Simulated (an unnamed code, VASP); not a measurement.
**Ru (Ru(0001) slab) in two plane-wave programs**

Aim: how closely do two programs agree when they are given the same cell, functional and k mesh? The cell is taken from a series of runs on this material, whose earlier steps may have relaxed, scaled, displaced or heated it; both programs get it as it stands.

Program: the unnamed code. Level of theory: plane waves, with VASP 6.6.1 beside it; PBE. Results are calculated unless marked as measured.

### Step 1. Set-up

The cell holds 54 atoms: 54 Ru. Its edges and angles: a = 8.118 Å, b = 8.118 Å, c = 22.705 Å, α = 90.0°, β = 90.0°, γ = 60.0°. It derives from Ru (hcp). Hcp Ru (a = 2.706 A, c = 4.282 A), (0001) slab of 3 repeat layers, 3 x 3 surface cells; (so at first; earlier steps may have moved the atoms), displaced by a Gaussian of 0.02 A Then every atom was moved at random, 0.02 A r.m.s. a Cartesian component (hydrogen 0.6 of that). Vacuum lies along c.

### Step 2. VASP: single point, PBE

A single point takes one fixed geometry, so differences don't come from the geometry; what else differs is listed under the comparison.

Lines of VASP's logs that name or quote its potential files are left out.

File INCAR:

```
SYSTEM = Ru
PREC = Accurate
ENCUT = 400
EDIFF = 1E-06
NELM = 120
ISMEAR = -1
SIGMA = 0.05
LREAL = Auto
ALGO = Normal
GGA = PE
NBANDS = 440
LASPH = .TRUE.
LORBIT = 11
LWAVE = .FALSE.
LCHARG = .FALSE.
ISIF = 2
GGA_COMPAT = .FALSE.
NCORE = 2
```

File POSCAR:

```
Ru
1.0
    8.1180000000      0.0000000000      0.0000000000
    4.0590000000      7.0303900000      0.0000000000
    0.0000000000      0.0000000000     22.7050000000
Ru
54
Direct
    0.9909200000      0.0005600000      0.2661000000
    0.8878700000      0.2240900000      0.3578200000
    0.9990000000      0.9978100000      0.4518000000
    0.9004400000      0.2147900000      0.5475800000
    0.9971400000      0.0051300000      0.6416500000
    0.8972600000      0.2169100000      0.7375300000
    0.3360200000      0.0007100000      0.2633200000
    0.2187700000      0.2317800000      0.3590700000
    0.3351400000      0.0018400000      0.4543900000
    0.2253400000      0.2221200000      0.5494900000
    0.3352100000      0.0008000000      0.6387600000
    0.2224500000      0.2212400000      0.7359200000
    0.9999100000      0.3301300000      0.2638700000
    0.8915900000      0.5589400000      0.3581000000
    0.0023600000      0.3324700000      0.4527000000
    0.8858400000      0.5601000000      0.5496400000
    0.9962000000      0.3363100000      0.6432400000
    0.8887200000      0.5612000000      0.7331800000
    0.6680800000      0.9968700000      0.2645600000
    0.5490500000      0.2216500000      0.3588300000
    0.6621700000      0.0026600000      0.4547000000
    0.5515600000      0.2268000000      0.5467800000
    0.6627100000      0.0030900000      0.6420500000
    0.5577400000      0.2246700000      0.7359200000
    0.3289200000      0.3354600000      0.2630400000
    0.2255700000      0.5538000000      0.3595900000
    0.3338000000      0.3305200000      0.4542100000
    0.2207100000      0.5596400000      0.5483400000
    0.3313000000      0.3342200000      0.6428600000
    0.2196600000      0.5551300000      0.7371400000
    0.0014600000      0.6634600000      0.2652400000
    0.8956200000      0.8840900000      0.3567100000
    0.9978500000      0.6707200000      0.4538800000
    0.8909200000      0.8907600000      0.5490800000
    0.9987600000      0.6665500000      0.6414800000
    0.8918600000      0.8865100000      0.7340700000
    0.6647900000      0.3345500000      0.2638900000
    0.5499200000      0.5547100000      0.3571700000
    0.6612800000      0.3401200000      0.4548000000
    0.5478300000      0.5576100000      0.5479500000
    0.6673600000      0.3378600000      0.6428100000
    0.5541100000      0.5585000000      0.7349700000
    0.3282700000      0.6677500000      0.2646600000
    0.2194000000      0.8911200000      0.3577500000
    0.3275700000      0.6724000000      0.4559800000
    0.2188200000      0.8919100000      0.5477200000
    0.3314800000      0.6718900000      0.6421300000
    0.2282200000      0.8857200000      0.7350700000
    0.6635800000      0.6742900000      0.2623200000
    0.5622800000      0.8840100000      0.3564900000
    0.6639600000      0.6702800000      0.4525000000
    0.5474900000      0.8968100000      0.5450300000
    0.6635700000      0.6691900000      0.6425000000
    0.5582300000      0.8882700000      0.7353200000
```

File KPOINTS:

```
Automatic mesh
0
Gamma
1 1 1
0 0 0
```

Potentials, in the order of the species: Ru_pv (PBE family, release 64).

Command:

```console
$ mpirun -np 8 vasp_gam
```

Numbers of over 12 decimals in the logs are rounded to 6 here.

The program printed:

```text
[banner, memory and clock lines left out]
running    8 mpi-ranks, on    1 nodes
[...]
LDA part: xc-table for (Slater+PW92), standard interpolation
 POSCAR, INCAR and KPOINTS ok, starting setup
[...]
entering main loop
       N       E                     dE             d eps       ncg     rms          rms(c)
DAV:   1     0.101377737332E+05    0.10138E+05   -0.46499E+05  1000   0.156E+03
DAV:   2    -0.185517890452E+02   -0.10156E+05   -0.99119E+04   904   0.545E+02
DAV:   3    -0.447544541291E+03   -0.42899E+03   -0.39970E+03  1144   0.107E+02
DAV:   4    -0.482669401664E+03   -0.35125E+02   -0.33378E+02  1184   0.192E+01
[...]
DAV:  45    -0.444930040624E+03   -0.18428E-05   -0.26849E-07   496   0.142E-03    0.255E-03
DAV:  46    -0.444930043590E+03   -0.29660E-05   -0.26082E-07   528   0.103E-03    0.144E-03
DAV:  47    -0.444930044243E+03   -0.65280E-06   -0.79468E-08   488   0.665E-04
   1 F= -.44493004E+03 E0= -.44437534E+03  d E =-.110941E+01
```

Parts of OUTCAR (step 2):

```text
  Total       95.9220286     96.5821900    -66.6358517      0.1930895     -0.2762387     -1.2396005
  in kB      118.5984373    119.4146638    -82.3888735      0.2387368     -0.3415428     -1.5326477
  external PRESSURE =      51.8747425 kB  Pullay stress =       0.0000000 kB

 POSITION                                       TOTAL-FORCE (eV/Angst)
 -----------------------------------------------------------------------------------
      8.04656      0.00394      6.04180         0.158544      0.630913      1.190812
      8.11731      1.57544      8.12430         0.123534     -0.219075     -1.031371
     12.15999      7.01499     10.25812        -0.090662     -0.189688     -0.068344
      8.18160      1.51006     12.43280        -0.127920      0.316339     -0.563741
      8.11561      0.03607     14.56866         0.098988     -0.111944      1.141896
      8.16439      1.52496     16.74562        -0.106730     -0.249937     -1.382664
      2.73069      0.00499      5.97868         0.351456      0.049376      1.348332
      2.71677      1.62950      8.15268        -0.146148     -0.252754     -0.651709
      2.72814      0.01294     10.31692         0.074885      0.393665     -0.488312
      2.73090      1.56159     12.47617        -0.420131      0.171195     -0.321378
      2.72448      0.00562     14.50305         0.306845     -0.195530      1.157239
      2.70386      1.55540     16.70906        -0.107593      0.108473     -1.050152
      9.45727      2.32094      5.99117        -0.235058     -0.193358      1.362867
      9.50667      3.92957      8.13066        -0.716655     -0.239748     -0.563401
[...]
-----------------------------------------------------------------------------------
    total drift:                                0.010547     -0.013992     -0.002184

  FREE ENERGIE OF THE ION-ELECTRON SYSTEM (eV)
  ---------------------------------------------------
  free  energy   TOTEN  =      -444.9300442429 eV

  energy  without entropy=     -443.8206309246  energy(sigma->0) =     -444.37533758

[... 2 further parts left out ...]
[key lines of the parts left out:]
E-fermi :   5.4596
```

### Step 3. The unnamed code: single point, PBE

The unnamed code runs on its default PAW (the set named soft_2) files.

The same cell, functional, mesh and smearing now go to the unnamed code, which takes its cutoff from its data sets.

File input.yaml:

```yaml
crystal:
  lattice:
    - [8.118, 0.0, 0.0]
    - [4.059, 7.03039, 0.0]
    - [0.0, 0.0, 22.705]
  atoms:
    - { symbol: Ru, position: [0.99092, 0.00056, 0.2661] }
    - { symbol: Ru, position: [0.88787, 0.22409, 0.35782] }
    - { symbol: Ru, position: [0.999, 0.99781, 0.4518] }
    - { symbol: Ru, position: [0.90044, 0.21479, 0.54758] }
    - { symbol: Ru, position: [0.99714, 0.00513, 0.64165] }
    - { symbol: Ru, position: [0.89726, 0.21691, 0.73753] }
    - { symbol: Ru, position: [0.33602, 0.00071, 0.26332] }
    - { symbol: Ru, position: [0.21877, 0.23178, 0.35907] }
    - { symbol: Ru, position: [0.33514, 0.00184, 0.45439] }
    - { symbol: Ru, position: [0.22534, 0.22212, 0.54949] }
    - { symbol: Ru, position: [0.33521, 0.0008, 0.63876] }
    - { symbol: Ru, position: [0.22245, 0.22124, 0.73592] }
    - { symbol: Ru, position: [0.99991, 0.33013, 0.26387] }
    - { symbol: Ru, position: [0.89159, 0.55894, 0.3581] }
    - { symbol: Ru, position: [0.00236, 0.33247, 0.4527] }
    - { symbol: Ru, position: [0.88584, 0.5601, 0.54964] }
    - { symbol: Ru, position: [0.9962, 0.33631, 0.64324] }
    - { symbol: Ru, position: [0.88872, 0.5612, 0.73318] }
    - { symbol: Ru, position: [0.66808, 0.99687, 0.26456] }
    - { symbol: Ru, position: [0.54905, 0.22165, 0.35883] }
    - { symbol: Ru, position: [0.66217, 0.00266, 0.4547] }
    - { symbol: Ru, position: [0.55156, 0.2268, 0.54678] }
    - { symbol: Ru, position: [0.66271, 0.00309, 0.64205] }
    - { symbol: Ru, position: [0.55774, 0.22467, 0.73592] }
    - { symbol: Ru, position: [0.32892, 0.33546, 0.26304] }
    - { symbol: Ru, position: [0.22557, 0.5538, 0.35959] }
    - { symbol: Ru, position: [0.3338, 0.33052, 0.45421] }
    - { symbol: Ru, position: [0.22071, 0.55964, 0.54834] }
    - { symbol: Ru, position: [0.3313, 0.33422, 0.64286] }
    - { symbol: Ru, position: [0.21966, 0.55513, 0.73714] }
    - { symbol: Ru, position: [0.00146, 0.66346, 0.26524] }
    - { symbol: Ru, position: [0.89562, 0.88409, 0.35671] }
    - { symbol: Ru, position: [0.99785, 0.67072, 0.45388] }
    - { symbol: Ru, position: [0.89092, 0.89076, 0.54908] }
    - { symbol: Ru, position: [0.99876, 0.66655, 0.64148] }
    - { symbol: Ru, position: [0.89186, 0.88651, 0.73407] }
    - { symbol: Ru, position: [0.66479, 0.33455, 0.26389] }
    - { symbol: Ru, position: [0.54992, 0.55471, 0.35717] }
    - { symbol: Ru, position: [0.66128, 0.34012, 0.4548] }
    - { symbol: Ru, position: [0.54783, 0.55761, 0.54795] }
    - { symbol: Ru, position: [0.66736, 0.33786, 0.64281] }
    - { symbol: Ru, position: [0.55411, 0.5585, 0.73497] }
    - { symbol: Ru, position: [0.32827, 0.66775, 0.26466] }
    - { symbol: Ru, position: [0.2194, 0.89112, 0.35775] }
    - { symbol: Ru, position: [0.32757, 0.6724, 0.45598] }
    - { symbol: Ru, position: [0.21882, 0.89191, 0.54772] }
    - { symbol: Ru, position: [0.33148, 0.67189, 0.64213] }
    - { symbol: Ru, position: [0.22822, 0.88572, 0.73507] }
    - { symbol: Ru, position: [0.66358, 0.67429, 0.26232] }
    - { symbol: Ru, position: [0.56228, 0.88401, 0.35649] }
    - { symbol: Ru, position: [0.66396, 0.67028, 0.4525] }
    - { symbol: Ru, position: [0.54749, 0.89681, 0.54503] }
    - { symbol: Ru, position: [0.66357, 0.66919, 0.6425] }
    - { symbol: Ru, position: [0.55823, 0.88827, 0.73532] }
kpoints:
  mp_grid: { grid: [1, 1, 1] }
hamiltonian:
  xc: pbe
scf:
  occupations: { method: fermi_dirac, width: 0.05 }
output:
  forces: true
  eigenvalues: true
  populations: true
```

Command:

```console
$ dft run input.yaml --threads 4 --pin off --max-ram 8192MiB --backend cpu --events-out ev --progress --plain --runs-dir out
```

The program printed:

```text
Engine: dft, aarch64-unknown-linux-gnu
Pseudopotentials: kind: paw
Pseudopotential: Ru, paw, valence charge 16, recommended cutoff 420 eV (normal), Ru.paw
Functional definition: PBE
  parameter kappa = 0.804
  parameter beta = 0.066725
  exchange = pbe_x(kappa = kappa, mu = beta*pi^2/3)
  correlation = pbe_c(beta = beta)
Crystal: 54 atoms, lattice volume = 1295.836 Å³
Basis set: ecut = 420 eV, 25377 PW (Γ), exchange–correlation on 120×120×320 points (8 copies of the dense FFT grid, shifted against one another)
Bands: 519, of which v1, the nominal top of the filled ones, is band 432 counted from 1 (431 counted from 0)
Symmetry: 1 space group operations
Space group: P1 (ITA 1), of the structure as read, at distance tolerance 1.1e-4 Å
k-points: 1
Non-local potential: Ru, projectors of the file, l = 0: 3, l = 1: 2, l = 2: 2, l = 3: 1
PAW form: soft (Blöchl's): semilocal exchange-correlation on the pseudo side does not see the compensation charge
PAW one-centre angular grid: Ru, 590 points (default); XC on 64 Gauss nodes
Initial density: superposition of atomic densities (neutral atoms: chi_scale 0, normalization atom), corrected by the library's trained network
Initial wavefunctions: pseudopotential atomic-orbital guess
Functional: x = pbe(κ = 0.804, μ = 0.219515), c = pbe(β = 0.066725)
SCF iter   1: F=—  HF=-317395.647259 eV  |F-HF|=—  |Δ(HF+E_count)|=         —  Δρ=1.64e-2  dr2=2.35e1  ethr=1.77e-3  ⟨swp⟩=7.0  Hψ=1934  notcnv=0  defer=2
preconditioner: auto → LDOS  [metal: Δε(μ)=0.008 eV  Ē_g=4.027 eV  σ=0.050 eV  W_gap=0.04  n_scr=372 (ndim 8)  ℏωp=21.4 eV  f_vac=0.382  D(μ)=133.16/eV (n_scr^D=1782)  β→1.0]
SCF iter   2: F=—  HF=-317395.491363 eV  |F-HF|=—  |Δ(HF+E_count)|=   1.56e-1  Δρ=5.97e-3  dr2=4.92e-1  ethr=1.77e-3  ⟨swp⟩=2.0  Hψ=642  notcnv=0  defer=8
SCF iter   3: F=—  HF=-317395.507683 eV  |F-HF|=—  |Δ(HF+E_count)|=   1.63e-2  Δρ=2.99e-3  dr2=2.85e-1  ethr=5.70e-5  ⟨swp⟩=2.0  Hψ=806  notcnv=0  defer=8
SCF iter   4: F=—  HF=-317395.489907 eV  |F-HF|=—  |Δ(HF+E_count)|=   1.78e-2  Δρ=1.08e-3  dr2=5.00e-2  ethr=3.30e-5  ⟨swp⟩=2.0  Hψ=706  notcnv=0  defer=8
SCF iter   5: F=—  HF=-317395.487504 eV  |F-HF|=—  |Δ(HF+E_count)|=   2.40e-3  Δρ=4.22e-4  dr2=9.83e-3  ethr=5.78e-6  ⟨swp⟩=2.0  Hψ=731  notcnv=0  defer=8
SCF iter   6: F=—  HF=-317395.487320 eV  |F-HF|=—  |Δ(HF+E_count)|=   1.85e-4  Δρ=2.22e-4  dr2=1.41e-3  ethr=1.14e-6  ⟨swp⟩=2.0  Hψ=513  notcnv=0  defer=8
SCF iter   7: F=—  HF=-317395.487375 eV  |F-HF|=—  |Δ(HF+E_count)|=   5.58e-5  Δρ=9.16e-5  dr2=2.66e-4  ethr=1.63e-7  ⟨swp⟩=2.0  Hψ=734  notcnv=0  defer=8
SCF iter   8: F=—  HF=-317395.487367 eV  |F-HF|=—  |Δ(HF+E_count)|=   8.90e-6  Δρ=4.31e-5  dr2=5.00e-5  ethr=3.08e-8  ⟨swp⟩=3.0  Hψ=760  notcnv=0  defer=8
SCF iter   9: F=—  HF=-317395.490704 eV  |F-HF|=—  |Δ(HF+E_count)|=   3.34e-3  Δρ=1.45e-5  dr2=5.99e-6  ethr=5.79e-9  ⟨swp⟩=2.0  Hψ=725  notcnv=0  defer=8
SCF iter  10: F=—  HF=-317395.490704 eV  |F-HF|=—  |Δ(HF+E_count)|=   1.11e-7  Δρ=6.46e-6  dr2=1.43e-6  ethr=6.93e-10  ⟨swp⟩=2.0  Hψ=747  notcnv=0  defer=8
SCF iter  11: F=—  HF=-317395.490703 eV  |F-HF|=—  |Δ(HF+E_count)|=   1.72e-7  Δρ=3.40e-6  dr2=2.99e-7  ethr=1.65e-10  ⟨swp⟩=2.0  Hψ=727  notcnv=0  defer=8
SCF iter  12: F=-317395.490703 eV  HF=-317395.490703 eV  |F-HF|=5.82e-11  |Δ(HF+E_count)|=   1.53e-8  Δρ=1.18e-6  dr2=3.70e-8  ethr=1.16e-11  ⟨swp⟩=12.0  Hψ=1648  notcnv=0
SCF 1 converged in 12 iterations: F = -317395.490703 eV  dr2 = 3.70e-8
  greatest PAW one-centre occupation: 0.998 electrons in one spin orbital (limit 2), on the Ru atom at site 5 (counted from 0), in its partial waves of l = 0
SCF converged after 12 iterations
Free energy (F): -317395.490703 eV
Harris-Foulkes:  -317395.490703 eV  (|F-HF|=5.82e-11)
Internal energy: -317394.381844 eV  (E = F + TS)
E sigma→0 (E₀):  -317394.936274 eV
Entropy (-TS):   -1.108859 eV (-20.534 meV/atom)
Fermi energy:    11.500604 eV
--- Per-component energies (eV) ---
  E_band       = -13330.154178
  E_kinetic    = 27719.553642
  E_local      = -931001.045996  (includes V_loc(G=0)·N_el)
  E_nonlocal   = 18549.365307
  E_hartree    = 448122.121522
  E_xc         = -10257.190611
  E_vxc        = -12873.444008  (∫ρ·V_xc dr)
  E_paw        = -186881.176311  (= ΣΔE_a)
  E_vpaw       = -11968.810390  (= ΣTr[D̂ρ^β])
  E_aug_tail   = -0.010155  (compensation charges beyond the density's cutoff)
  E_ewald      = 316354.000757
  E_smearing   = -1.108859  (= −TS)
  E_closure    = -0.000000  (closes the sum)
  Σ components = -317395.490703   (vs F -317395.490703, Δ=0.00e0)
--- Forces (eV/Å), atoms counted from 1 ---
  atom   1  Ru     0.15657076     0.62643940     1.19942884
  atom   2  Ru     0.12481485    -0.22025812    -1.02783259
  atom   3  Ru    -0.09007876    -0.19349353    -0.07004598
  atom   4  Ru    -0.12477492     0.30727416    -0.56141532
  atom   5  Ru     0.09874598    -0.11115090     1.13257885
[...]
atom  11  Ru     0.31061828    -0.19443899     1.13971607
  atom  12  Ru    -0.10761130     0.10745602    -1.05475818
  atom  13  Ru    -0.23703061    -0.19435816     1.36365114
  atom  14  Ru    -0.70937920    -0.23888621    -0.56025219
  atom  15  Ru    -0.21883807     0.41593921     0.16192354
  atom  16  Ru    -0.25946481     0.12211231    -0.53185539
  atom  17  Ru     0.00904831    -0.24093677     0.89670517
  atom  18  Ru     0.03288711     0.00525755    -0.91581803
  atom  19  Ru    -0.07745799    -0.39611016     1.13530884
  atom  20  Ru    -0.07228903     0.34420575    -0.47910716
  atom  21  Ru     0.27670359    -0.17733461    -0.00175412
  atom  22  Ru     0.02865530     0.43480525    -0.08660559
  atom  23  Ru    -0.14090806     0.20664188     1.00251872
  atom  24  Ru     0.09414301     0.16188115    -1.41988416
  atom  25  Ru    -0.12437000     0.14920240     0.84211634
  atom  26  Ru     0.54476902    -0.51172386    -0.64321071
  atom  27  Ru    -0.17533936    -0.13743788     0.04517681
  atom  28  Ru     0.18016149    -0.43177094    -0.24862040
  atom  29  Ru     0.19664402    -0.03319102     1.06830711
[...]
atom  47  Ru    -0.25526053    -0.27616989     1.09090008
  atom  48  Ru    -0.12807760     0.23877088    -0.75157636
  atom  49  Ru    -0.44448945     0.08800507     1.33799339
  atom  50  Ru    -0.02200234    -0.10362143    -0.92674982
  atom  51  Ru    -0.29220049    -0.69494374     0.18504922
  atom  52  Ru     0.66911216    -0.76041421     0.04956173
  atom  53  Ru    -0.39271553     0.39382724     0.83760836
  atom  54  Ru    -0.01068138     0.05745610    -1.09974674
  max |Σ_I F_I| component: 5.75e-5 eV/Å
--- Band table (eV) ---
  k-point 0: bands = [... 428 lower, 11.4733, 11.4869, 11.4975, 11.5020, 11.5176, 11.5230, 11.5254, 11.5356, ... 83 higher]
--- Löwdin populations: 54 sites ---
  site symbol       q [e]
     0     Ru     15.9328
     1     Ru     15.9300
     2     Ru     15.8896
     3     Ru     15.8888
     4     Ru     15.9248
     5     Ru     15.9424
     6     Ru     15.9518
     7     Ru     15.9112
     8     Ru     15.8776
     9     Ru     15.8760
    10     Ru     15.9127
    11     Ru     15.9400
    12     Ru     15.9446
    13     Ru     15.9094
    14     Ru     15.8957
    15     Ru     15.8997
    16     Ru     15.9164
    17     Ru     15.9365
    18     Ru     15.9428
    19     Ru     15.9138
    20     Ru     15.8824
    21     Ru     15.8765
    22     Ru     15.9202
    23     Ru     15.9433
[...]
46     Ru     15.9163
    47     Ru     15.9477
    48     Ru     15.9402
    49     Ru     15.9204
    50     Ru     15.8893
    51     Ru     15.8837
    52     Ru     15.9197
    53     Ru     15.9521
  spilling = 0.005271 (of n_electrons = 864.000000)
```

Wall time 30 s (4 threads of Arm Neoverse V1, shared host); peak memory 2 GiB.

The column dr2 measures how far the density is from self-consistency, as an energy; F and HF (Harris–Foulkes) agree once it is small.

### Step 4. Comparison

Known differences besides the potentials themselves: the data sets hold 864 valence electrons in the unnamed code (on its default PAW (the set named soft_2) files) and 756 in VASP; the cutoff is 420 eV in the unnamed code and 400 eV in VASP (PREC = Accurate, projectors in real space). Total energies have different zeros and are not compared.

Forces on 9 of the 54 atoms, those with the largest forces and the largest differences (eV/Å; atoms numbered as in POSCAR):

| atom | unnamed code x, y, z | VASP x, y, z |
| --- | --- | --- |
| Ru1 | 0.157, 0.626, 1.199 | 0.159, 0.631, 1.191 |
| Ru6 | -0.105, -0.248, -1.382 | -0.107, -0.250, -1.383 |
| Ru7 | 0.353, 0.050, 1.347 | 0.351, 0.049, 1.348 |
| Ru9 | 0.083, 0.392, -0.482 | 0.075, 0.394, -0.488 |
| Ru11 | 0.311, -0.194, 1.140 | 0.307, -0.196, 1.157 |
| Ru13 | -0.237, -0.194, 1.364 | -0.235, -0.193, 1.363 |
| Ru24 | 0.094, 0.162, -1.420 | 0.094, 0.162, -1.419 |
| Ru30 | 0.032, -0.129, -1.402 | 0.035, -0.130, -1.402 |
| Ru49 | -0.444, 0.088, 1.338 | -0.447, 0.087, 1.337 |

The forces differ by 4.0 meV/Å r.m.s., which is 0.7 % of the r.m.s. force of 0.557 eV/Å (both taken over all components). Where the cell holds vacuum, a pressure given here is an average over it and none of the material.

### Step 5. Outcome

| Quantity | Value |
| --- | --- |
| r.m.s. force difference (single point, PBE) | 0.71 % of the r.m.s. force |

In words: The r.m.s. force difference is 0.71 % of the r.m.s. force (single point, PBE), within the 3 % picked in this series as the mark of a large difference. The data sets hold unlike numbers of valence electrons (864 in the unnamed code and 756 in VASP), so part of the differences may come from the potentials. How closely two codes agree says nothing of how well the functional describes the real material.

[Lines on the potential files, build, host, timing and source positions are cut from VASP's logs without a mark.]

[Logs are printed without paths, hosts, clocks, repeated set-up lines and the standing remarks that a program may print on its own settings, such as how far it seeks lower states.]

[Hosts, paths, dates, database ids (printed as entryN), source tags and the programs' standing remarks are cut or masked in the printed files.]

[VASP runs that did not converge can be left out without a line of their own.]
